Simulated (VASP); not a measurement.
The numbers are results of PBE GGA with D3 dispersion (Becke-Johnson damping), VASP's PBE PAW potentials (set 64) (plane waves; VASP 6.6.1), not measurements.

The input files of a VASP run:

### KPOINTS
```
Automatic mesh
0
Gamma
10 10 10
0 0 0
```

File POSCAR:
```
InSb
1
    0.0000000000     3.3353909282     3.3353909282
    3.3353909282     0.0000000000     3.3353909282
    3.3353909282     3.3353909282     0.0000000000
In Sb
1 1
Direct
  1.0000000000   0.0000000000   0.0000000000
  0.2500000000   0.2500000000   0.2500000000
```

### INCAR
```
LASPH=.TRUE.   ! aspherical one-centre terms
ALGO=Normal   ! blocked Davidson
LCHARG=.FALSE.
LWAVE=.FALSE.
PREC=Accurate
ENCUT=520
SIGMA=0.1   ! width (eV)
LREAL=.FALSE.   ! projection in real space or not
ISMEAR=1   ! Methfessel-Paxton
NELM=100
EDIFF=1E-7
LMAXMIX=4   ! l cut-off of mixed one-centre charges
GGA=PE   ! PBE
ISIF=2   ! forces and stress, cell fixed
SYSTEM=InSb
IVDW=12
```

POTCAR, in this order: In_d Sb (PBE.64 set). Program: vasp_std.

The resulting files:

File OSZICAR:
```
       N       E                     dE             d eps       ncg     rms          rms(c)
DAV:   1     0.110738293825E+03    0.11074E+03   -0.80818E+03  1222   0.134E+03
DAV:   2     0.874628168781E+00   -0.10986E+03   -0.10708E+03  1252   0.304E+02
DAV:   3    -0.682588614367E+01   -0.77005E+01   -0.76576E+01  1622   0.875E+01
DAV:   4    -0.703449548295E+01   -0.20861E+00   -0.20849E+00  1429   0.171E+01
DAV:   5    -0.704427821723E+01   -0.97827E-02   -0.97825E-02  1810   0.307E+00    0.362E+00
DAV:   6    -0.695725121883E+01    0.87027E-01   -0.17631E-01  1656   0.679E+00    0.210E+00
DAV:   7    -0.694801087601E+01    0.92403E-02   -0.64746E-02  1556   0.260E+00    0.600E-01
DAV:   8    -0.694923561453E+01   -0.12247E-02   -0.71247E-03  1543   0.109E+00    0.217E-01
DAV:   9    -0.694987113869E+01   -0.63552E-03   -0.86156E-04  1428   0.283E-01    0.717E-02
DAV:  10    -0.694995567004E+01   -0.84531E-04   -0.66154E-05  1457   0.630E-02    0.279E-02
DAV:  11    -0.695000358358E+01   -0.47914E-04   -0.85896E-05  1327   0.652E-02    0.174E-02
DAV:  12    -0.695000419339E+01   -0.60982E-06   -0.99350E-07  1510   0.776E-03    0.710E-03
DAV:  13    -0.695000514710E+01   -0.95371E-06   -0.18607E-06  1307   0.890E-03    0.327E-03
DAV:  14    -0.695000504352E+01    0.10359E-06   -0.50747E-08  1146   0.228E-03    0.116E-03
DAV:  15    -0.695000505439E+01   -0.10877E-07   -0.15297E-08   736   0.123E-03
   1 F= -.75512599E+01 E0= -.75513431E+01  d E =0.249672E-03
```

OUTCAR:
```
------------------------ aborting loop because EDIFF is reached ----------------------------------------
 Edisp (eV)   -0.60125
  FORCE on cell =-STRESS in cart. coord.  units (eV):
  Direction    XX          YY          ZZ          XY          YZ          ZX
  --------------------------------------------------------------------------------------
  Total      -0.96989    -0.96989    -0.96989    -0.00000     0.00000    -0.00000
  in kB     -20.93941   -20.93941   -20.93941    -0.00000     0.00000    -0.00000
  external pressure =      -20.94 kB  Pullay stress =        0.00 kB
  volume of cell :       74.21
      direct lattice vectors                 reciprocal lattice vectors
     0.000000000  3.335390928  3.335390928    -0.149907465  0.149907465  0.149907465
     3.335390928  0.000000000  3.335390928     0.149907465 -0.149907465  0.149907465
     3.335390928  3.335390928  0.000000000     0.149907465  0.149907465 -0.149907465
  FREE ENERGIE OF THE ION-ELECTRON SYSTEM (eV)
  ---------------------------------------------------
  free  energy   TOTEN  =        -7.5512598769 eV

  energy  without entropy=       -7.5515095492  energy(sigma->0) =       -7.55134310
```
(Selected blocks of OUTCAR.)

OUTCAR:
```
 val. band max:        4.1050116347   @ k =   0.1000   0.0000   0.0000

 cond. band min:       4.2240862378   @ k =   0.0000   0.0000   0.0000


 Fermi energy:         4.2088235783

 k-point     1 :       0.0000    0.0000    0.0000
  band No.  band energies     occupation
      1     -10.2183      2.00000
      2     -10.2183      2.00000
      3     -10.2183      2.00000
      4     -10.1551      2.00000
      5     -10.1551      2.00000
      6      -5.9716      2.00000
      7       3.5462      2.00000
      8       4.2241      0.74498
      9       4.2241      0.74498
     10       4.2241      0.74498
     11       7.1891      0.00000
     12       7.1891      0.00000
     13       7.1891      0.00000

 k-point     2 :       0.1000    0.0000    0.0000
  band No.  band energies     occupation
      1     -10.2214      2.00000
      2     -10.2168      2.00000
      3     -10.2168      2.00000
      4     -10.1552      2.00000
      5     -10.1552      2.00000
      6      -5.8919      2.00000
      7       2.5943      2.00000
      8       4.1050      2.05729
      9       4.1050      2.05729
     10       4.8053     -0.00000
     11       7.3459      0.00000
     12       7.3607      0.00000
     13       7.3607      0.00000

 k-point     3 :       0.2000    0.0000    0.0000
  band No.  band energies     occupation
      1     -10.2295      2.00000
      2     -10.2130      2.00000
      3     -10.2130      2.00000
      4     -10.1552      2.00000
      5     -10.1552      2.00000
      6      -5.6633      2.00000
      7       1.3294      2.00000
      8       3.8438      2.00000
      9       3.8438      2.00000
     10       4.9746     -0.00000
     11       7.7131      0.00000
     12       7.7131      0.00000
     13       8.1057      0.00000

 k-point     4 :       0.3000    0.0000    0.0000
  band No.  band energies     occupation
      1     -10.2396      2.00000
      2     -10.2088      2.00000
      3     -10.2088      2.00000
...
```

Unless said otherwise, spin-orbit coupling is left out, though it shifts the bands of the heavy elements here.

The compound is InSb in the zinc blende structure. This cell is one point of a volume scan, at 1.06 of the reference volume. The band edges printed in OUTCAR don't mark a real gap: the three degenerate levels at Γ (4.2241 eV) are partly filled, and valence and conduction bands meet there. PBE makes InSb gapless here, with the s-like level (3.5462 eV) below the triplet, whereas real InSb is a narrow-gap semiconductor.
